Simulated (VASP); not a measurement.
A VASP calculation is set up with these files.

KPOINTS:
```
Automatic mesh
0
Gamma
12 12 12
0 0 0
```

### INCAR
```
SYSTEM = Al
PREC = Accurate
ENCUT = 400
EDIFF = 1E-6
NELM = 100
ALGO = Normal
LREAL = .FALSE.
LASPH = .TRUE.
ISMEAR = 1
SIGMA = 0.1
LWAVE = .FALSE.
LCHARG = .FALSE.
ISIF = 2
METAGGA = R2SCAN
LEPSILON = .TRUE.
```

### POSCAR
```
Al
1
    0.0000000000     2.0250000000     2.0250000000
    2.0250000000     0.0000000000     2.0250000000
    2.0250000000     2.0250000000     0.0000000000
Al
1
Direct
  0.0000000000   0.0000000000   0.0000000000
```

POTCAR, in this order: Al (PBE.64 set). Program: vasp_std.

The run wrote:

File standard output:
```
 POSCAR found type information on POSCAR Al
 POSCAR found :  1 types and       1 ions
 Reading from existing POTCAR
 Reading from existing POTCAR

 -----------------------------------------------------------------------------
|                                                                             |
|               ----> ADVICE to this user running VASP <----                  |
|                                                                             |
|     You enforced a specific xc type in the INCAR file but a different       |
|     type was found in the POTCAR file.                                      |
|     I HOPE YOU KNOW WHAT YOU ARE DOING!                                     |
|                                                                             |
 -----------------------------------------------------------------------------

 LDA part: xc-table for (None), standard interpolation
 POSCAR, INCAR and KPOINTS ok, starting setup
 WAVECAR not read
 entering main loop
       N       E                     dE             d eps       ncg     rms          rms(c)
DAV:   1    -0.497708111160E+01   -0.49771E+01   -0.74938E+02   805   0.254E+02
DAV:   2    -0.691060070543E+01   -0.19335E+01   -0.16967E+01   980   0.292E+01
DAV:   3    -0.692377435932E+01   -0.13174E-01   -0.13175E-01   975   0.294E+00
DAV:   4    -0.692380361280E+01   -0.29253E-04   -0.29253E-04   975   0.134E-01
DAV:   5    -0.692380387399E+01   -0.26119E-06   -0.26107E-06   955   0.110E-02    0.296E+00
DAV:   6    -0.673303704789E+01    0.19077E+00   -0.61531E-02   935   0.154E+00    0.186E+00
DAV:   7    -0.673423100216E+01   -0.11940E-02   -0.50756E-03   795   0.993E-01    0.558E-01
DAV:   8    -0.673419773996E+01    0.33262E-04   -0.10408E-04   925   0.149E-01    0.843E-02
DAV:   9    -0.673409647125E+01    0.10127E-03   -0.44533E-05   800   0.809E-02    0.774E-02
DAV:  10    -0.673411796049E+01   -0.21489E-04   -0.12513E-06   945   0.126E-02    0.635E-03
DAV:  11    -0.673411745616E+01    0.50433E-06   -0.38390E-09   480   0.699E-04
   1 F= -.67341175E+01 E0= -.67341856E+01  d E =0.204287E-03

 -----------------------------------------------------------------------------
|                                                                             |
|     EEEEEEE  RRRRRR   RRRRRR   OOOOOOO  RRRRRR      ###     ###     ###     |
|     E        R     R  R     R  O     O  R     R     ###     ###     ###     |
|     E        R     R  R     R  O     O  R     R     ###     ###     ###     |
|     EEEEE    RRRRRR   RRRRRR   O     O  RRRRRR       #       #       #      |
|     E        R   R    R   R    O     O  R   R                               |
|     E        R    R   R    R   O     O  R    R      ###     ###     ###     |
|     EEEEEEE  R     R  R     R  OOOOOOO  R     R     ###     ###     ###     |
|                                                                             |
|     You have switched on METAGGA and linear-response routines. This         |
|     combination is currently not supported. If you have selected            |
|     LEPSILON=.TRUE., you can try using LCALCEPS=.TRUE. instead. In all      |
|     other cases, VASP will stop. SOOO sorry...                              |
|                                                                             |
|       ---->  I REFUSE TO CONTINUE WITH THIS SICK JOB ... BYE!!! <----       |
|                                                                             |
 -----------------------------------------------------------------------------
```

Q: Read input and log: which fault does this run have?
A. the lattice was typed in bohr, and VASP reads ångström
B. one atom is typed twice, on or next to the same site
C. the tetrahedron method needs a mesh, and KPOINTS holds a single point
D. LEPSILON was set with a meta-GGA

A: D, LEPSILON was set with a meta-GGA. VASP stops with an error: You have switched on METAGGA and linear-response routines. This combination is currently not supported. If you have selected LEPSILON=.TRUE., you can try using LCALCEPS=.TRUE. instead. In all other cases, VASP will stop. SOOO sorry... ----> I REFUSE TO CONTINUE WITH THIS SICK JOB ... BYE!!! <----

For an insulator, the mend is a GGA with LEPSILON, or finite fields (LCALCEPS) with the meta-GGA. Al is a metal and has no finite static dielectric constant, so here LEPSILON should be left out altogether. The plain static run on this cell (PBE GGA, plane waves, VASP's PBE PAW potentials (set 64)) converges, and its OSZICAR ends with
```
   1 F= -.37531730E+01 E0= -.37534303E+01  d E =0.771969E-03
```

The crystal is Al in the fcc structure. The cell was not relaxed at this level.
